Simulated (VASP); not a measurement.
# As in VASP: a series of runs

The runs below take As through single point, with PBE, HSE06.

Everything below comes from runs of VASP 6.6.1. Logs are shortened: lines on timing, memory, paths and dates and some standing lists are left out, and cuts for length are marked.

**1. The cell of the first run**

The cell holds a slab with vacuum, 4 atoms: a = 3.579 Å, b = 3.579 Å, c = 14.600 Å, α = 90.00°, β = 90.00°, γ = 120.00°.

**2. Single point, PBE**

Input file INCAR:

```
  PREC = Accurate
  ENCUT = 520
  EDIFF = 1E-7
  ISMEAR = 0
  SIGMA = 0.01
  LREAL = F
  LASPH = T
  NELM = 80
  ALGO = Normal
  ISIF = 2
  LWAVE = F
  LCHARG = T
  GGA = PE
  LELF = T
  LVHAR = T
  NBANDS = 18
  LUSENCCL = F
```

Input file KPOINTS:

```
regular mesh
0
Gamma
  6 6 1
```

Input file POSCAR:

```
As
1.0
    3.5786232912      0.0000000000      0.0000000000
   -1.7893116456      3.0991786808      0.0000000000
    0.0000000000      0.0000000000     14.6000000000
As
4
Direct
    0.3333333333      0.6666666667      0.3690151591
    0.6666666667      0.3333333333      0.2735664061
    0.6666666667      0.3333333333      0.7264335939
    0.3333333333      0.6666666667      0.6309848409
```

Potentials or basis: VASP PAW PBE potentials, release 64 (As).

Run with:

```
> cat potpaw_PBE.64/As/POTCAR > POTCAR
> mpirun -np 1 vasp_std > vasp.out
```

OUTCAR:

```text
PREC = Accurate
   ENCUT = 520
   EDIFF = 1E-7
   ISMEAR = 0
   LREAL = F
   LASPH = T
   NELM = 80
   ISIF = 2
   GGA = PE

 ion  position               nearest neighbor table
   1  0.333  0.667  0.369-   2 2.49   2 2.49   2 2.49
   2  0.667  0.333  0.274-   1 2.49   1 2.49   1 2.49
   3  0.667  0.333  0.726-   4 2.49   4 2.49   4 2.49
   4  0.333  0.667  0.631-   3 2.49   3 2.49   3 2.49

  LATTYP: Found a hexagonal cell.
 ALAT       =     3.5786232912
 C/A-ratio  =     4.0797811929

  Lattice vectors:

 A1 = (   3.5786232912,   0.0000000000,   0.0000000000)
 A2 = (  -1.7893116456,   3.0991786808,   0.0000000000)
 A3 = (   0.0000000000,   0.0000000000,  14.6000000000)

Analysis of symmetry for initial positions (statically):
=====================================================================
 Subroutine PRICEL returns:
 Original cell was already a primitive cell.

 Routine SETGRP: Setting up the symmetry group for a
 hexagonal supercell.

 Subroutine GETGRP returns: Found 12 space group operations
 (whereof 12 operations were pure point group operations)
 out of a pool of 24 trial point group operations.

The static configuration has the point symmetry D_3h.

Analysis of symmetry for dynamics (positions and initial velocities):
=====================================================================
 Subroutine PRICEL returns:
 Original cell was already a primitive cell.

 Routine SETGRP: Setting up the symmetry group for a
 hexagonal supercell.

 Subroutine GETGRP returns: Found 12 space group operations
 (whereof 12 operations were pure point group operations)
 out of a pool of 24 trial point group operations.

The dynamic configuration has the point symmetry D_3h.

 Subroutine INISYM returns: Found 12 space group operations
 (whereof 12 operations are pure point group operations),
 and found     1 'primitive' translations

----------------------------------------------------------------------------------------

                                     Primitive cell

  volume of cell :     161.9256

  direct lattice vectors                    reciprocal lattice vectors
     3.578623291  0.000000000  0.000000000     0.279437068  0.161333066 -0.000000000
    -1.789311646  3.099178681  0.000000000     0.000000000  0.322666133  0.000000000
     0.000000000  0.000000000 14.600000000     0.000000000 -0.000000000  0.068493151

  length of vectors
     3.578623291  3.578623291 14.600000000     0.322666133  0.322666133  0.068493151

  position of ions in fractional coordinates (direct lattice)
     0.333333333  0.666666667  0.369015159
     0.666666667  0.333333333  0.273566406
     0.666666667  0.333333333  0.726433594
     0.333333333  0.666666667  0.630984841

  ion indices of the primitive-cell ions
   primitive index   ion index
                 1           1
                 2           2
                 3           3
                 4           4

----------------------------------------------------------------------------------------

 KPOINTS: regular mesh

Automatic generation of k-mesh.
 Grid dimensions read from file:
 generate k-points for:    6    6    1

 Generating k-lattice:

  Cartesian coordinates                     Fractional coordinates (reciprocal lattice)
     0.046572845  0.026888844 -0.000000000     0.166666667  0.000000000  0.000000000
     0.000000000  0.053777689  0.000000000     0.000000000  0.166666667  0.000000000
     0.000000000 -0.000000000  0.068493151     0.000000000  0.000000000  1.000000000

  Length of vectors
     0.053777689  0.053777689  0.068493151

  Shift w.r.t. Gamma in fractional coordinates (k-lattice)
     0.000000000  0.000000000  0.000000000

 Subroutine IBZKPT returns following result:
 ===========================================

 Found      7 irreducible k-points:

 Following reciprocal coordinates:
            Coordinates               Weight
  0.000000  0.000000  0.000000      1.000000
  0.166667  0.000000  0.000000      6.000000
  0.333333  0.000000  0.000000      6.000000
  0.500000  0.000000  0.000000      3.000000
  0.166667  0.166667  0.000000      6.000000
  0.333333  0.166667  0.000000     12.000000
  0.333333  0.333333  0.000000      2.000000
   k-points           NKPTS =      7   k-points in BZ     NKDIM =      7   number of bands    NBANDS=     18
   number of dos      NEDOS =    301   number of ions     NIONS =      4
   total plane-waves  NPLWV =  87808
   dimension x,y,z NGX =    28 NGY =   28 NGZ =  112
   dimension x,y,z NGXF=    56 NGYF=   56 NGZF=  224
   ions per type =               4
   NGX,Y,Z   is equivalent  to a cutoff of  13.01, 13.01, 12.75 a.u.
   NGXF,Y,Z  is equivalent  to a cutoff of  26.01, 26.01, 25.51 a.u.
 SYSTEM =  unknown system
   PREC   = accura    normal or accurate (medium, high low for compatibility)
   ISTART =      0    job   : 0-new  1-cont  2-samecut
   ICHARG =      2    charge: 1-file 2-atom 10-const
   ISPIN  =      1    spin polarized calculation?
   LNONCOLLINEAR =      F non collinear calculations
   LSORBIT =      F    spin-orbit coupling
   LASPH  =      T    aspherical Exc in radial PAW
   ENCUT  =  520.0 eV  38.22 Ry    6.18 a.u.   6.65  6.65 27.15*2*pi/ulx,y,z
   NELM   =     80;   NELMIN=  2; NELMDL= -5     # of ELM steps
   EDIFF  = 0.1E-06   stopping-criterion for ELM
   LREAL  =      F    real-space projection
   EDIFFG = 0.1E-05   stopping-criterion for IOM
   NSW    =      0    number of steps for IOM
   IBRION =     -1    ionic relax: 0-MD 1-quasi-New 2-CG
   NFREE  =      0    steps in history (QN), initial steepest desc. (CG)
   ISIF   =      2    stress and relaxation
   ISYM   =      2    0-nonsym 1-usesym 2-fastsym
   POTIM  = 0.5000    time-step for ionic-motion
   TEBEG  =    0.0;   TEEND  =   0.0 temperature during run
   PSTRESS=    0.0 pullay stress
   NELECT =      20.0000    total number of electrons
   NUPDOWN=      -1.0000    fix difference up-down
   EMIN   =  10.00;   EMAX   =-10.00  energy-range for DOS
   EFERMI =   0.00;   METHOD = LEGACY
   ISMEAR =     0;   SIGMA  =   0.01  broadening in eV -4-tet -1-fermi 0-gaus
   EFERMI_NEDOS =   21; number of points for ismear=-14 and -15
   IALGO  =     38    algorithm
   IMIX   =      4    mixing-type and parameters
     AMIX     =   0.40;   BMIX     =  1.00
     AMIX_MAG =   1.60;   BMIX_MAG =  1.00
  volume/ion in A,a.u.               =      40.48       273.18
  Fermi-wavevector in a.u.,A,eV,Ry     =   0.815292  1.540678  9.043800  0.664701
  Thomas-Fermi vector in A             =   1.925353
   LORBIT       =      0    0 simple, 1 ext, 2 COOP (PROOUT), +10 PAW based schemes
   GGA     = PE    functional components
   LHFCALC =     F    Hartree Fock is set to
   AEXX    =    0.0000 exact exchange contribution
   IVDW    =     0    specifies the selected vdW correction
   LEPSILON=     F    determine dielectric tensor
   LRPA    =     F    only Hartree local field effects (RPA)
 non-spin polarized calculation
 Gauss-broadening in eV      SIGMA  =   0.01
  energy-cutoff  :      520.00
  volume of cell :      161.93
 maximum number of plane-waves:      4387
 NGX is ok and might be reduce to    28
   NGX = 13   NGY = 13   NGZ = 55

 number of electron      20.0000001 magnetization

 Free energy of the ion-electron system (eV)
  ---------------------------------------------------
  ext. energy  EPLUGINS =         0.00000000
  ---------------------------------------------------
  free energy    TOTEN  =       -18.57617358 eV

  energy without entropy =      -18.57617358  energy(sigma->0) =      -18.57617358

 E-fermi :   0.0284     XC(G=0):  -6.4337

 val. band max:       -0.0427894860   @ k =   0.1667   0.0000   0.0000
 cond. band min:       1.2325237388   @ k =   0.3333   0.0000   0.0000
 fundamental gap:      1.2753132248
 Fermi energy:         0.0284423178

 k-point     1 :       0.0000    0.0000    0.0000
  band No.  band energies     occupation
      1     -13.7391      2.00000
      2     -13.7018      2.00000
      3      -7.4946      2.00000
      4      -7.1743      2.00000
      5      -1.2537      2.00000
      6      -0.1565      2.00000
      7      -0.1023      2.00000
      8      -0.1023      2.00000
      9      -0.0715      2.00000
     10      -0.0715      2.00000
     11       1.7942      0.00000
     12       2.2225      0.00000
     13       3.3973      0.00000
     14       3.3973      0.00000
     15       3.4730      0.00000
     16       3.4730      0.00000
     17       4.5335      0.00000
     18       6.4231      0.00000

 k-point     2 :       0.1667    0.0000    0.0000
  band No.  band energies     occupation
      1     -13.3655      2.00000
      2     -13.3278      2.00000
      3      -7.4489      2.00000
      4      -7.1743      2.00000
      5      -2.4443      2.00000
      6      -2.2941      2.00000
      7      -1.0368      2.00000
      8      -0.7862      2.00000
      9      -0.7542      2.00000
     10      -0.0428      2.00000
     11       2.0726      0.00000
     12       2.3269      0.00000
     13       3.8928      0.00000
     14       4.0144      0.00000
     15       4.1299      0.00000
     16       4.3914      0.00000
     17       5.0569      0.00000
     18       6.7138      0.00000

 k-point     3 :       0.3333    0.0000    0.0000
  band No.  band energies     occupation
      1     -12.3066      2.00000
      2     -12.2672      2.00000
      3      -8.0908      2.00000
      4      -7.9695      2.00000
      5      -3.9695      2.00000
      6      -3.6890      2.00000
      7      -1.6851      2.00000
      8      -1.6522      2.00000
      9      -1.1801      2.00000
     10      -0.6294      2.00000
     11       1.2325      0.00000
     12       1.7975      0.00000
     13       3.4688      0.00000
     14       4.0829      0.00000
     15       4.3627      0.00000
     16       4.5665      0.00000
     17       5.9581      0.00000
     18       6.6808      0.00000

 k-point     4 :       0.5000    0.0000    0.0000
  band No.  band energies     occupation
      1     -11.2497      2.00000
      2     -11.2078      2.00000
      3      -9.3000      2.00000
      4      -9.2346      2.00000
      5      -3.7401      2.00000
      6      -3.4443      2.00000
      7      -2.0285      2.00000
      8      -1.9953      2.00000
      9      -1.9666      2.00000
     10      -1.5155      2.00000
     11       1.6929      0.00000
     12       2.0267      0.00000
     13       2.5583      0.00000
     14       3.5084      0.00000
     15       4.3236      0.00000
     16       4.5594      0.00000
     17       5.6679      0.00000
     18       6.9008      0.00000

 k-point     5 :       0.1667    0.1667    0.0000
  band No.  band energies     occupation
      1     -12.6422      2.00000
      2     -12.6034      2.00000
      3      -7.7275      2.00000
      4      -7.5603      2.00000
      5      -3.5439      2.00000
      6      -3.2848      2.00000
      7      -2.4250      2.00000
      8      -2.3783      2.00000
      9      -0.9041      2.00000
     10      -0.1648      2.00000
     11       2.4329      0.00000
     12       2.9966      0.00000
     13       3.2896      0.00000
     14       3.5561      0.00000
     15       4.4816      0.00000
     16       4.9372      0.00000
     17       5.7389      0.00000
     18       6.7665      0.00000

 k-point     6 :       0.3333    0.1667    0.0000
  band No.  band energies     occupation
      1     -11.3724      2.00000
      2     -11.3305      2.00000
      3      -8.9765      2.00000
      4      -8.9048      2.00000
      5      -3.8953      2.00000
      6      -3.7583      2.00000
      7      -3.0390      2.00000
      8      -2.7815      2.00000
      9      -1.5640      2.00000
     10      -1.1182      2.00000
     11       2.2611      0.00000
     12       2.8354      0.00000
     13       3.1526      0.00000
     14       3.7195      0.00000
     15       3.9968      0.00000
     16       4.6183      0.00000
     17       6.5192      0.00000
     18       7.4113      0.00000

 k-point     7 :       0.3333    0.3333    0.0000
  band No.  band energies     occupation
      1     -10.1481      2.00000
      2     -10.0917      2.00000
      3     -10.0868      2.00000
      4     -10.0531      2.00000
      5      -4.5949      2.00000
      6      -4.5441      2.00000
      7      -2.4793      2.00000
      8      -2.1994      2.00000
      9      -2.0798      2.00000
     10      -1.8401      2.00000
     11       1.6118      0.00000
     12       2.0506      0.00000
     13       4.0494      0.00000
     14       4.0559      0.00000
     15       4.8859      0.00000
     16       5.0385      0.00000
     17       7.4673      0.00000
     18       8.6623      0.00000

------------------------ aborting loop because EDIFF is reached ----------------------------------------

  FORCE on cell =-STRESS in cart. coord.  units (eV):
  Direction    XX          YY          ZZ          XY          YZ          ZX
  --------------------------------------------------------------------------------------
  -------------------------------------------------------------------------------------
  Total        1.2074026      1.2074026      0.8838228     -0.0000000      0.0000000      0.0000000
  in kB       11.9466804     11.9466804      8.7450104     -0.0000000      0.0000000      0.0000000
  external PRESSURE =      10.8794571 kB  Pullay stress =       0.0000000 kB

 VOLUME and BASIS-vectors are now :
 -----------------------------------------------------------------------------
  energy-cutoff  :      520.00
  volume of cell :      161.93
      direct lattice vectors                 reciprocal lattice vectors
     3.578623291  0.000000000  0.000000000     0.279437068  0.161333066 -0.000000000
    -1.789311646  3.099178681  0.000000000     0.000000000  0.322666133  0.000000000
     0.000000000  0.000000000 14.600000000     0.000000000 -0.000000000  0.068493151

 POSITION                                       TOTAL-FORCE (eV/Angst)
 -----------------------------------------------------------------------------------
     -0.00000      2.06612      5.38762        -0.000000      0.000000      0.035513
      1.78931      1.03306      3.99407         0.000000      0.000000     -0.151188
      1.78931      1.03306     10.60593         0.000000     -0.000000      0.151188
     -0.00000      2.06612      9.21238        -0.000000      0.000000     -0.035513
 -----------------------------------------------------------------------------------
    total drift:                               -0.000000      0.000000      0.000000

  FREE ENERGIE OF THE ION-ELECTRON SYSTEM (eV)
  ---------------------------------------------------
  free  energy   TOTEN  =       -18.5761735756 eV

  energy  without entropy=      -18.5761735756  energy(sigma->0) =      -18.57617358
```

Wall time 22 s (1 × NVIDIA H100 80GB with 1 thread of Intel Xeon Platinum 8481C at 2.70GHz (Sapphire Rapids), shared host); peak memory 1.2 GiB.

Results:

```
Free energy            : -18.5762 eV
Largest force          : 0.151 eV/Å
Band gap on the k mesh : 1.28 eV (least direct gap 1.86 eV)
```

Forces in eV/Å, atoms in the order of the input:
```
As   0.000  0.000  0.036
As   0.000  0.000 -0.151
As   0.000  0.000  0.151
As   0.000  0.000 -0.036
```

Levels at points of the mesh, in eV from the valence-band top:
```
           k point  band 8  band 9  band 10  band 11  band 12  band 13
(0.00, 0.00, 0.00)   -0.06   -0.03    -0.03     1.84     2.27     3.44
(0.50, 0.00, 0.00)   -1.95   -1.92    -1.47     1.74     2.07     2.60
```

**3. Single point, PBE**

This run uses another cell than the first one.

Input file INCAR:

```
  PREC = Accurate
  ENCUT = 520
  EDIFF = 1E-6
  ISMEAR = 0
  SIGMA = 0.01
  LREAL = False
  LASPH = True
  NELM = 80
  ALGO = Normal
  ISIF = 2
  LWAVE = False
  LCHARG = False
  GGA = PE
  NBANDS = 18
  LUSENCCL = False
```

Input file KPOINTS:

```
regular mesh
0
Gamma
  9 9 1
```

Input file POSCAR:

```
As
1.0
    3.5786232912      0.0000000000      0.0000000000
   -1.7893116456      3.0991786808      0.0000000000
    0.0000000000      0.0000000000     26.6000000000
As
4
Direct
    0.3333333333      0.6666666667      0.4281060647
    0.6666666667      0.3333333333      0.3757168996
    0.6666666667      0.3333333333      0.6242831004
    0.3333333333      0.6666666667      0.5718939353
```

Potentials or basis: VASP PAW PBE potentials, release 64 (As).

Run with:

```
> cat potpaw_PBE.64/As/POTCAR > POTCAR
> mpirun -np 1 vasp_std > vasp.out
```

Wall time 42 s (1 × NVIDIA H100 80GB with 1 thread of Intel Xeon Platinum 8481C at 2.70GHz (Sapphire Rapids), shared host); peak memory 1.3 GiB.

It converged, with:

```
Free energy            : -18.6228 eV
Largest force          : 0.181 eV/Å
Band gap on the k mesh : 1.26 eV (least direct gap 1.72 eV)
```

Forces in eV/Å, atoms in the order of the input:
```
As   0.000  0.000  0.063
As   0.000  0.000 -0.181
As   0.000  0.000  0.181
As   0.000  0.000 -0.063
```

Levels at points of the mesh, in eV from the valence-band top:
```tsv
k point	band 6	band 7	band 8	band 9	band 10	band 11	band 12	band 13	band 14	band 15
(0.00, 0.00, 0.00)	-0.14	-0.08	-0.08	-0.05	-0.05	1.84	2.24	3.42	3.42	3.50
```

**4. Single point, HSE06**

This run uses another cell than the first one.

Input file POSCAR:

```
As
1.0
    3.5786232912      0.0000000000      0.0000000000
   -1.7893116456      3.0991786808      0.0000000000
    0.0000000000      0.0000000000     36.4000000000
As
4
Direct
    0.3333333333      0.6666666667      0.4474621242
    0.6666666667      0.3333333333      0.4091777343
    0.6666666667      0.3333333333      0.5908222657
    0.3333333333      0.6666666667      0.5525378758
```

Input file INCAR.step1:

```
PREC = Accurate
ENCUT = 520
EDIFF = 1E-5
ISMEAR = 0
SIGMA = 0.01
LREAL = False
LASPH = True
NELM = 60
ALGO = Normal
ISIF = 2
LWAVE = True
LCHARG = False
LDIPOL = True
IDIPOL = 3
DIPOL = 0.5 0.5 0.500
NBANDS = 18
GGA = PE
LUSENCCL = False
```

Input file INCAR.step2:

```
PREC = Accurate
ENCUT = 520
EDIFF = 1E-7
ISMEAR = 0
SIGMA = 0.01
LREAL = False
LASPH = True
NELM = 60
ALGO = Normal
ISIF = 2
LWAVE = False
LCHARG = False
LDIPOL = True
IDIPOL = 3
DIPOL = 0.5 0.5 0.500
GGA = PE
LHFCALC = True
HFSCREEN = 0.2079
PRECFOCK = Normal
NBANDS = 18
ISTART = 1
LUSENCCL = False
```

Input file KPOINTS:

```
regular mesh
0
Gamma
  6 6 1
```

Run with:

```
> cat potpaw_PBE.64/As/POTCAR > POTCAR
> cp INCAR.step1 INCAR
> mpirun -np 1 vasp_std > vasp.out
> cp INCAR.step2 INCAR
> mpirun -np 1 vasp_std > vasp.out
```

Wall time 17 min (1 × NVIDIA H100 80GB with 1 thread of Intel Xeon Platinum 8481C at 2.70GHz (Sapphire Rapids), shared host); peak memory 1.4 GiB.

Results (log left out):

```yaml
Free_energy: -22.3910 eV
Largest_force: 0.526 eV/Å
Band_gap_on_the_k_mesh: 1.90 eV (least direct gap 2.50 eV)
```

Forces in eV/Å, atoms in the order of the input:
```
As   0.000  0.000 -0.526
As   0.000  0.000  0.398
As   0.000  0.000 -0.398
As   0.000  0.000  0.526
```

Levels at points of the mesh, in eV from the valence-band top:
| k point | band 8 | band 9 | band 10 | band 11 | band 12 | band 13 |
| --- | --- | --- | --- | --- | --- | --- |
| (0.00, 0.00, 0.00) | -0.05 | -0.02 | -0.02 | 2.63 | 3.05 | 4.23 |
| (0.50, 0.00, 0.00) | -2.13 | -2.07 | -1.57 | 2.39 | 2.73 | 3.27 |

Caveat: the PAW data sets were made with another functional, which shifts forces and pressure a little.

**5. The runs side by side**

```csv
level,cell,k mesh,dipole correction,grid for exact exchange (PRECFOCK),share of exact exchange,screening parameter,gap on the mesh (eV),largest force (eV/Å)
PBE,"a = 3.579, b = 3.579, c = 14.600 Å, angles 90.0, 90.0, 120.0°, 4 atoms",6 × 6 × 1,no,-,-,-,1.28,0.15
PBE,"a = 3.579, b = 3.579, c = 26.600 Å, angles 90.0, 90.0, 120.0°, 4 atoms",9 × 9 × 1,no,-,-,-,1.26,0.18
HSE06,"a = 3.579, b = 3.579, c = 36.400 Å, angles 90.0, 90.0, 120.0°, 4 atoms",6 × 6 × 1,yes,Normal,0.25,0.2079 1/Å,1.90,0.53
```

Alike in all rows: task single point; potentials or basis VASP PAW PBE potentials, release 64 (As); no spin polarisation; cutoff (eV) 520; smearing gaussian 0.01 eV.

Caveats: the PAW data sets were made with another functional, which shifts forces and pressure a little (at least some runs).

Total energies depend on the potentials used, so only differences within one code and one set of settings carry meaning.
